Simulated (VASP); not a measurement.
All values below come from SCAN meta-GGA, VASP's PBE PAW potentials (set 64) (plane waves; VASP).

A VASP calculation is set up with these files.

INCAR:
```
ALGO=Normal
EDIFF=1E-6
EDIFFG=-0.02
ENCUT=400
IBRION=2
ISIF=3
ISMEAR=0
LASPH=.True.
LCHARG=.False.
LMAXMIX=4
LMIXTAU=.True.
LREAL=.False.
LWAVE=.False.
METAGGA=SCAN
NELM=100
NSW=60
PREC=Accurate
SIGMA=0.05
SYSTEM=FeS2
```

**KPOINTS**
```
Automatic mesh
0
Gamma
5 4 6
0 0 0
```

File POSCAR:
```
FeS2
1.0
  4.4166979257   0.0000000000   0.0000000000
  0.0000000000   5.4013420984   0.0000000000
  0.0000000000   0.0000000000   3.3952342297
Fe S
2 4
Cartesian
  0.0000000000   0.0000000000   0.0000000000
  2.2083489629   2.7006710492   1.6976171149
  0.8730443586   2.0524592950   0.0000000000
  3.5436535671   3.3488828034   0.0000000000
  3.0813933214   0.6482117542   1.6976171149
  1.3353046043   4.7531303442   1.6976171149
```

POTCAR, in this order: Fe S (PBE.64 set). Program: vasp_std.

Q: Estimate the energy per atom (σ→0).

A: 
```json
{
  "energy per atom (σ→0)": "-13.050 eV/atom"
}
```

File OSZICAR:
```
...
DAV:   2    -0.783018066070E+02    0.35040E-03   -0.62088E-03  2496   0.819E-01    0.143E-01
DAV:   3    -0.783018437970E+02   -0.37190E-04   -0.19613E-03  2912   0.577E-01    0.135E-01
DAV:   4    -0.783016959987E+02    0.14780E-03   -0.11511E-03  2752   0.466E-01    0.507E-02
DAV:   5    -0.783016657047E+02    0.30294E-04   -0.14464E-04  2640   0.114E-01    0.178E-02
DAV:   6    -0.783016695406E+02   -0.38360E-05   -0.40070E-05  1976   0.604E-02    0.112E-02
DAV:   7    -0.783016763395E+02   -0.67989E-05   -0.10350E-05  2056   0.315E-02    0.667E-03
DAV:   8    -0.783016763868E+02   -0.47294E-07   -0.19784E-06  1152   0.149E-02
   2 F= -.78301676E+02 E0= -.78301676E+02  d E =-.634515E-03
```

The structure comes from a measured FeS2 entry (Pnnm) of the Crystallography Open Database, whose conditions weren't checked. This run relaxes it. Symmetry was kept, so distortions that lower it aren't found. The start is the result of an earlier pass. The run is not spin-polarised, so no magnetic state was tried.
